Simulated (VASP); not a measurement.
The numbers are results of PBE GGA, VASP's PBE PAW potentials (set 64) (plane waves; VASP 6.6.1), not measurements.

Input for VASP

File KPOINTS:
```
Automatic
0
gamma
10 10 10
0 0 0
```

**POSCAR**
```
LiH
1.9991870
  0.0000000000   0.9950001185   0.9950001185
  1.0000001191   0.0000000000   0.9950001185
  1.0000001191   0.9950001185   0.0000000000
Li H
1 1
Cartesian
  0.0000000000   0.0000000000   0.0000000000
  1.0000001191   0.9950001185   0.9950001185
```

**INCAR**
```
ALGO = Normal
EDIFF = 1E-7
ENCUT = 600
GGA = PE
ISIF = 2
ISMEAR = 0
LASPH = .True.
LCHARG = .False.
LREAL = .False.
LWAVE = .False.
NELM = 100
PREC = Accurate
SIGMA = 0.05
SYSTEM = LiH
```

POTCAR, in this order: Li_sv H (PBE.64 set). Program: vasp_std.

Output of the run:

OSZICAR:
```
       N       E                     dE             d eps       ncg     rms          rms(c)
DAV:   1    -0.109468787552E+01   -0.10947E+01   -0.16825E+03  1248   0.670E+02
DAV:   2    -0.622963378248E+01   -0.51349E+01   -0.50335E+01  1728   0.694E+01
DAV:   3    -0.636814871854E+01   -0.13851E+00   -0.13851E+00  1374   0.102E+01
DAV:   4    -0.637097433931E+01   -0.28256E-02   -0.28256E-02  1716   0.127E+00
DAV:   5    -0.637098964447E+01   -0.15305E-04   -0.15305E-04  1440   0.743E-02    0.289E+00
DAV:   6    -0.618705342163E+01    0.18394E+00   -0.15390E-01  1410   0.181E+00    0.145E+00
DAV:   7    -0.612488753464E+01    0.62166E-01   -0.20614E-01  1608   0.234E+00    0.223E-01
DAV:   8    -0.612674532461E+01   -0.18578E-02   -0.54596E-03  1452   0.667E-01    0.446E-02
DAV:   9    -0.612669052655E+01    0.54798E-04   -0.22694E-04  1776   0.928E-02    0.969E-03
DAV:  10    -0.612668694792E+01    0.35786E-05   -0.63281E-06  1422   0.232E-02    0.267E-03
DAV:  11    -0.612668613874E+01    0.80917E-06   -0.44622E-07  1806   0.535E-03    0.649E-04
DAV:  12    -0.612668487044E+01    0.12683E-05   -0.13062E-08   726   0.146E-03    0.824E-04
DAV:  13    -0.612668547935E+01   -0.60891E-06   -0.16291E-08   612   0.920E-04    0.429E-05
DAV:  14    -0.612668552356E+01   -0.44212E-07   -0.10891E-09   612   0.332E-04
   1 F= -.61266855E+01 E0= -.61266855E+01  d E =-.198134E-18
```

OUTCAR:
```
------------------------ aborting loop because EDIFF is reached ----------------------------------------
  FORCE on cell =-STRESS in cart. coord.  units (eV):
  Direction    XX          YY          ZZ          XY          YZ          ZX
  --------------------------------------------------------------------------------------
  Total        0.0131013      0.0499895      0.0499895     -0.0000000      0.0000000      0.0000000
  in kB        1.3267475      5.0623599      5.0623599     -0.0000000      0.0000000      0.0000000
  external PRESSURE =       3.8171558 kB  Pullay stress =       0.0000000 kB
  volume of cell :       15.82
      direct lattice vectors                 reciprocal lattice vectors
     0.000000000  1.989191302  1.989191302    -0.250101637  0.251358429  0.251358429
     1.999187238  0.000000000  1.989191302     0.250101637 -0.251358429  0.251358429
     1.999187238  1.989191302  0.000000000     0.250101637  0.251358429 -0.251358429
  FREE ENERGIE OF THE ION-ELECTRON SYSTEM (eV)
  ---------------------------------------------------
  free  energy   TOTEN  =        -6.1266855236 eV

  energy  without entropy=       -6.1266855236  energy(sigma->0) =       -6.12668552
```
(Selected blocks of OUTCAR.)

The compound is LiH in the rock salt structure. This cell was strained or had an atom moved on purpose.
